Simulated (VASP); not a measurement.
Method: PBEsol GGA, VASP's PBE PAW potentials (set 64) (plane waves; VASP).

VASP ran on this input.

### KPOINTS
```
Automatic mesh
0
Gamma
16 16 16
0 0 0
```

POSCAR:
```
VN
1
    0.0000000000     1.9676430302     1.9676430302
    1.9676430302     0.0000000000     1.9676430302
    1.9676430302     1.9676430302    -0.0000000000
V N
1 1
Direct
  1.0000000000   0.0000000000   0.0000000000
  0.5000000000   0.5000000000   0.5000000000
```

INCAR:
```
SYSTEM = VN
PREC = Accurate; ENCUT = 620; LREAL = .FALSE.
LASPH = .TRUE.
EDIFF = 1E-6; NELM = 100; ALGO = Normal
LMAXMIX = 4
ISMEAR = 1; SIGMA = 0.1
GGA = PS
IBRION = 2; NSW = 40; ISIF = 3
EDIFFG = -0.02; PSTRESS = 450
LWAVE = .FALSE.; LCHARG = .FALSE.
```

POTCAR, in this order: V_sv N (PBE.64 set). Program: vasp_std.

Task: Predict the energy per atom (σ→0), band gap (on the k-mesh).

Result: 
```json
{
  "energy per atom (σ→0)": "-10.173 eV/atom",
  "band gap (on the k-mesh)": "none (metal, semimetal or under 0.01 eV)"
}
```

**OSZICAR**
```
...
DAV:   8    -0.203967497810E+02    0.56818E-01   -0.79584E-01  3960   0.146E+01    0.366E+00
DAV:   9    -0.203450189087E+02    0.51731E-01   -0.14500E-01  4110   0.627E+00    0.351E-01
DAV:  10    -0.203452506645E+02   -0.23176E-03   -0.71601E-03  3905   0.102E+00    0.273E-01
DAV:  11    -0.203451631585E+02    0.87506E-04   -0.30472E-04  3935   0.238E-01    0.393E-02
DAV:  12    -0.203451698226E+02   -0.66641E-05   -0.10725E-04  4280   0.942E-02    0.511E-02
DAV:  13    -0.203451572262E+02    0.12596E-04   -0.39599E-05  4265   0.635E-02    0.146E-02
DAV:  14    -0.203451573705E+02   -0.14427E-06   -0.20193E-06  3243   0.185E-02
   1 F= -.16065876E+02 E0= -.16065869E+02  d E =-.160659E+02
```

The compound is VN in the rock salt structure, which distorts at low temperature. It was relaxed first under an external pressure of 45 GPa. F and E0 in the last line of OSZICAR are therefore enthalpies, which include the PV term, while the energy per atom leaves it out. The run is not spin-polarised, so no magnetic state was tried. VASP warned that the highest band is occupied, so more bands are needed.
